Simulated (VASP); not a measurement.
Data:

```
CELL_PARAMETERS angstrom
      1.44226    -2.53611     0.00000
      1.44226     2.53611     0.00000
      0.00000     0.00000     4.64226
ATOMIC_POSITIONS crystal
  Ti 0.33561 0.66439 0.25000
  Ti 0.66439 0.33561 0.75000
```

Calculation: PBE GGA, VASP's PBE PAW potentials (set 64) (plane waves; VASP 6.6.1). Run with 480 eV cut-off, 14×14×8 Γ-centred mesh, first-order Methfessel-Paxton smearing of 0.10 eV, potentials Ti_sv.

**Question.** Give the stress tensor in GPa (positive for a compressed cell).

**Answer.** 
```
3.60  0.00  0.00
0.00  1.75  0.00
0.00  0.00  1.62
```
The pressure is its mean diagonal, 2.32 GPa.

The compound is Ti in the hcp structure. This cell was strained or had an atom moved on purpose. Symmetry was kept, so distortions that lower it aren't found.
